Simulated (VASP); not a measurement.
These are TPSS meta-GGA, VASP's PBE PAW potentials (set 64) (plane waves; VASP) values and carry that method's errors.

VASP ran on this input.

### INCAR
```
ISMEAR = 0   ! Gaussian
SIGMA = 0.05   ! width (eV)
LREAL = .False.
LMAXMIX = 4
LASPH = .True.   ! aspherical one-centre terms
ALGO = Normal
EDIFF = 1E-7   ! SCF stop (eV)
SYSTEM = MgSe
LWAVE = .False.
NELM = 100   ! most electronic steps
ENCUT = 520
ISIF = 2
METAGGA = TPSS
PREC = Accurate
LMIXTAU = .True.
LCHARG = .False.
```

KPOINTS:
```
Automatic
0
G
8 8 8
0 0 0
```

### POSCAR
```
MgSe
1
    0.0000000000     2.8006132635     2.8006132635
    2.8006132635     0.0000000000     2.8006132635
    2.8006132635     2.8006132635     0.0000000000
Mg Se
1 1
Direct
  0.0000000000   0.0000000000   0.0000000000
  0.5000000000   0.5000000000   0.5000000000
```

POTCAR, in this order: Mg Se (PBE.64 set). Program: vasp_std.

The resulting files:

### OSZICAR
```
       N       E                     dE             d eps       ncg     rms          rms(c)
DAV:   1     0.184330712216E+02    0.18433E+02   -0.36027E+03   472   0.853E+02
DAV:   2    -0.173567479160E+02   -0.35790E+02   -0.34534E+02   624   0.149E+02
DAV:   3    -0.194667924734E+02   -0.21100E+01   -0.21100E+01   632   0.446E+01
DAV:   4    -0.194881391248E+02   -0.21347E-01   -0.21347E-01   760   0.439E+00
DAV:   5    -0.194881558007E+02   -0.16676E-04   -0.16676E-04   672   0.131E-01    0.270E+00
DAV:   6    -0.197445733441E+02   -0.25642E+00   -0.27136E+00   464   0.257E+01    0.184E+00
DAV:   7    -0.197106190671E+02    0.33954E-01   -0.22785E+00   552   0.870E+00    0.134E+00
DAV:   8    -0.196881183520E+02    0.22501E-01   -0.64064E-01   464   0.626E+00    0.817E-01
DAV:   9    -0.196854721326E+02    0.26462E-02   -0.10780E-02   672   0.101E+00    0.803E-01
DAV:  10    -0.197237430068E+02   -0.38271E-01   -0.53642E-02   488   0.143E+00    0.163E+00
DAV:  11    -0.197393969013E+02   -0.15654E-01   -0.41492E-01   504   0.393E+00    0.838E-01
DAV:  12    -0.197402410917E+02   -0.84419E-03   -0.89846E-03   552   0.986E-01    0.738E-01
DAV:  13    -0.197391708635E+02    0.10702E-02   -0.12711E-03   528   0.250E-01    0.955E-01
DAV:  14    -0.197370354821E+02    0.21354E-02   -0.23470E-02   488   0.783E-01    0.483E-02
DAV:  15    -0.197391326722E+02   -0.20972E-02   -0.16284E-03   496   0.470E-01    0.250E-02
DAV:  16    -0.197391673767E+02   -0.34705E-04   -0.68863E-06   656   0.268E-02    0.302E-02
DAV:  17    -0.197391897326E+02   -0.22356E-04   -0.46677E-05   488   0.384E-02    0.144E-02
DAV:  18    -0.197392232864E+02   -0.33554E-04   -0.10374E-05   464   0.440E-02    0.336E-03
DAV:  19    -0.197392259315E+02   -0.26452E-05   -0.13318E-06   512   0.102E-02    0.684E-03
DAV:  20    -0.197392258359E+02    0.95652E-07   -0.20157E-08   280   0.148E-03
   1 F= -.19739226E+02 E0= -.19739226E+02  d E =-.914051E-17
```

OUTCAR:
```
------------------------ aborting loop because EDIFF is reached ----------------------------------------
  FORCE on cell =-STRESS in cart. coord.  units (eV):
  Direction    XX          YY          ZZ          XY          YZ          ZX
  --------------------------------------------------------------------------------------
  Total       -0.9158844     -0.9158844     -0.9158844      0.0000000      0.0000000      0.0000000
  in kB      -33.4011820    -33.4011820    -33.4011820      0.0000000      0.0000000      0.0000000
  external PRESSURE =     -33.4011820 kB  Pullay stress =       0.0000000 kB
  volume of cell :       43.93
      direct lattice vectors                 reciprocal lattice vectors
     0.000000000  2.800613263  2.800613263    -0.178532326  0.178532326  0.178532326
     2.800613263  0.000000000  2.800613263     0.178532326 -0.178532326  0.178532326
     2.800613263  2.800613263  0.000000000     0.178532326  0.178532326 -0.178532326
 POSITION                                       TOTAL-FORCE (eV/Angst)
 -----------------------------------------------------------------------------------
      0.00000      0.00000      0.00000         0.000000      0.000000     -0.000000
      2.80061      2.80061      2.80061        -0.000000     -0.000000      0.000000
 -----------------------------------------------------------------------------------
    total drift:                               -0.000000     -0.000000      0.000000
  FREE ENERGIE OF THE ION-ELECTRON SYSTEM (eV)
  ---------------------------------------------------
  free  energy   TOTEN  =       -19.7392258359 eV

  energy  without entropy=      -19.7392258359  energy(sigma->0) =      -19.73922584
```
(Selected blocks of OUTCAR.)

The compound is MgSe in the rock salt structure. This cell is one point of a volume scan, at 1.06 of the reference volume.
